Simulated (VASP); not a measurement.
Input:

```
CELL_PARAMETERS angstrom
      0.00000     2.87431     2.87431
      2.87431     0.00000     2.87431
      2.87431     2.87431     0.00000
ATOMIC_POSITIONS crystal
  Ge 0.00000 0.00000 0.00000
  Ge 0.25000 0.25000 0.25000
```

Level of theory: PBE GGA, VASP's PBE PAW potentials (set 64) (plane waves; VASP). Settings: 480 eV cut-off, 10×10×10 Γ-centred mesh, first-order Methfessel-Paxton smearing of 0.10 eV, potentials Ge_d.

Each row applies one change to this cell, which was relaxed at other settings and keeps the small stress of the first row; at a fixed cut-off the stress holds a Pulay part, so it need not integrate to ΔE exactly. Stress is in GPa, positive when the cell is compressed.

```json
[
 {"change": "none", "ΔE (meV/atom)": "0.0", "σxx": "0.22", "σyy": "0.22", "σzz": "0.22", "largest shear component, with its sign (GPa)": "0.00", "largest force (eV/Å)": "0.000"},
 {"change": "uniaxial strain of +1.0 % along z", "ΔE (meV/atom)": "0.2", "σxx": "-0.14", "σyy": "-0.14", "σzz": "-0.82", "largest shear component, with its sign (GPa)": "0.00", "largest force (eV/Å)": "0.000"},
 {"change": "uniaxial strain of -1.5 % along y", "ΔE (meV/atom)": "[?]", "σxx": "[?]", "σyy": "[?]", "σzz": "[?]", "largest shear component, with its sign (GPa)": "[?]", "largest force (eV/Å)": "[?]"},
 {"change": "atom 1 (Ge) moved by 0.150 Å along y", "ΔE (meV/atom)": "55.4", "σxx": "1.19", "σyy": "0.48", "σzz": "1.19", "largest shear component, with its sign (GPa)": "4.01", "largest force (eV/Å)": "1.483"},
 {"change": "atom 2 (Ge) moved by -0.025 Å along z", "ΔE (meV/atom)": "1.5", "σxx": "0.25", "σyy": "0.25", "σzz": "0.22", "largest shear component, with its sign (GPa)": "0.64", "largest force (eV/Å)": "0.255"},
 {"change": "atom 2 (Ge) moved by 0.025 Å along x", "ΔE (meV/atom)": "1.5", "σxx": "0.21", "σyy": "0.25", "σzz": "0.25", "largest shear component, with its sign (GPa)": "-0.64", "largest force (eV/Å)": "0.255"},
 {"change": "atom 2 (Ge) moved by 0.200 Å along z", "ΔE (meV/atom)": "98.5", "σxx": "1.93", "σyy": "1.93", "σzz": "0.52", "largest shear component, with its sign (GPa)": "-5.38", "largest force (eV/Å)": "1.952"},
 {"change": "biaxial strain of +2.0 % in the xy plane", "ΔE (meV/atom)": "[?]", "σxx": "[?]", "σyy": "[?]", "σzz": "[?]", "largest shear component, with its sign (GPa)": "[?]", "largest force (eV/Å)": "[?]"},
 {"change": "atom 1 (Ge) moved by 0.025 Å along z", "ΔE (meV/atom)": "1.5", "σxx": "0.25", "σyy": "0.25", "σzz": "0.22", "largest shear component, with its sign (GPa)": "0.64", "largest force (eV/Å)": "0.255"}
]
```

**Question.** Fill in the missing entries.

**Answer.** 
- uniaxial strain of -1.5 % along y, ΔE (meV/atom): 2.6
- uniaxial strain of -1.5 % along y, σxx: 0.83
- uniaxial strain of -1.5 % along y, σyy: 1.82
- uniaxial strain of -1.5 % along y, σzz: 0.83
- uniaxial strain of -1.5 % along y, largest shear component, with its sign (GPa): 0.00
- uniaxial strain of -1.5 % along y, largest force (eV/Å): 0.000
- biaxial strain of +2.0 % in the xy plane, ΔE (meV/atom): 5.8
- biaxial strain of +2.0 % in the xy plane, σxx: -2.38
- biaxial strain of +2.0 % in the xy plane, σyy: -2.38
- biaxial strain of +2.0 % in the xy plane, σzz: -1.12
- biaxial strain of +2.0 % in the xy plane, largest shear component, with its sign (GPa): 0.00
- biaxial strain of +2.0 % in the xy plane, largest force (eV/Å): 0.000

Failed runs are left out, and for metals the shear rows, which the mesh's noise covers.

The compound is Ge in the diamond structure.
